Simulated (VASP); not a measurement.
All values below come from PBE GGA, VASP's PBE PAW potentials (set 64) (plane waves; VASP).

The input files of a VASP run:

**INCAR**
```
# general
SYSTEM  = TlBr
PREC    = Accurate
ENCUT   = 400
LREAL   = .FALSE.
LASPH   = .TRUE.

# electronic loop
EDIFF   = 1E-7
NELM    = 100
ALGO    = Normal
LMAXMIX = 4

# smearing
ISMEAR  = -5

# functional
GGA     = PE

# ions
ISIF    = 2

# output
LWAVE   = .FALSE.
LCHARG  = .TRUE.
LORBIT  = 11
NEDOS   = 601
```

File POSCAR:
```
TlBr
1
    4.0464467472     0.0000000000    -0.0000000000
   -0.0000000000     4.0464467472     0.0000000000
   -0.0000000000     0.0000000000     4.0464467472
Tl Br
1 1
Direct
  0.0000000000   0.0000000000   0.0000000000
  0.5000000000   0.5000000000   0.5000000000
```

**KPOINTS**
```
kpoints
0
G
 7 7 7
```

POTCAR, in this order: Tl_d Br (PBE.64 set). Program: vasp_std.

The run wrote:

OSZICAR:
```
       N       E                     dE             d eps       ncg     rms          rms(c)
DAV:   1     0.835813013176E+02    0.83581E+02   -0.85617E+03   592   0.992E+02
DAV:   2    -0.254006686655E+01   -0.86121E+02   -0.84252E+02   686   0.217E+02
DAV:   3    -0.582918484447E+01   -0.32891E+01   -0.32841E+01   620   0.389E+01
DAV:   4    -0.584599567745E+01   -0.16811E-01   -0.16810E-01   668   0.350E+00
DAV:   5    -0.584615497289E+01   -0.15930E-03   -0.15930E-03   638   0.331E-01    0.258E+00
DAV:   6    -0.557359477052E+01    0.27256E+00   -0.47618E-01   626   0.374E+00    0.151E+00
DAV:   7    -0.554465032499E+01    0.28944E-01   -0.16257E-01   578   0.191E+00    0.836E-01
DAV:   8    -0.554554871313E+01   -0.89839E-03   -0.20345E-02   602   0.102E+00    0.141E-01
DAV:   9    -0.554526103760E+01    0.28768E-03   -0.20181E-03   668   0.255E-01    0.821E-02
DAV:  10    -0.554542590245E+01   -0.16486E-03   -0.43154E-04   596   0.115E-01    0.257E-02
DAV:  11    -0.554541860400E+01    0.72985E-05   -0.57526E-05   608   0.531E-02    0.590E-03
DAV:  12    -0.554541965946E+01   -0.10555E-05   -0.43144E-06   614   0.139E-02    0.237E-03
DAV:  13    -0.554541974710E+01   -0.87640E-07   -0.23770E-07   678   0.311E-03
   1 F= -.55454197E+01 E0= -.55454197E+01  d E =0.000000E+00
```

### OUTCAR
```
------------------------ aborting loop because EDIFF is reached ----------------------------------------
  FORCE on cell =-STRESS in cart. coord.  units (eV):
  Direction    XX          YY          ZZ          XY          YZ          ZX
  --------------------------------------------------------------------------------------
  Total        0.0073678      0.0073678      0.0073678     -0.0000000     -0.0000000     -0.0000000
  in kB        0.1781659      0.1781659      0.1781659     -0.0000000     -0.0000000     -0.0000000
  external PRESSURE =       0.1781659 kB  Pullay stress =       0.0000000 kB
  volume of cell :       66.26
      direct lattice vectors                 reciprocal lattice vectors
     4.046446747  0.000000000  0.000000000     0.247130399  0.000000000  0.000000000
     0.000000000  4.046446747  0.000000000     0.000000000  0.247130399  0.000000000
     0.000000000  0.000000000  4.046446747     0.000000000  0.000000000  0.247130399
  FREE ENERGIE OF THE ION-ELECTRON SYSTEM (eV)
  ---------------------------------------------------
  free  energy   TOTEN  =        -5.5454197471 eV

  energy  without entropy=       -5.5454197471  energy(sigma->0) =       -5.54541975

 total charge

# of ion       s       p       d       tot
------------------------------------------
    1        1.310   0.120   9.665  11.095
    2        1.613   3.224   0.006   4.843
--------------------------------------------------
tot          2.923   3.343   9.671  15.938
```
(Selected blocks of OUTCAR.)

The structure was generated: TlBr was put into the CsCl type type (Pm-3m), which need not be its known phase. It was relaxed first, which changed the volume by +62 %.
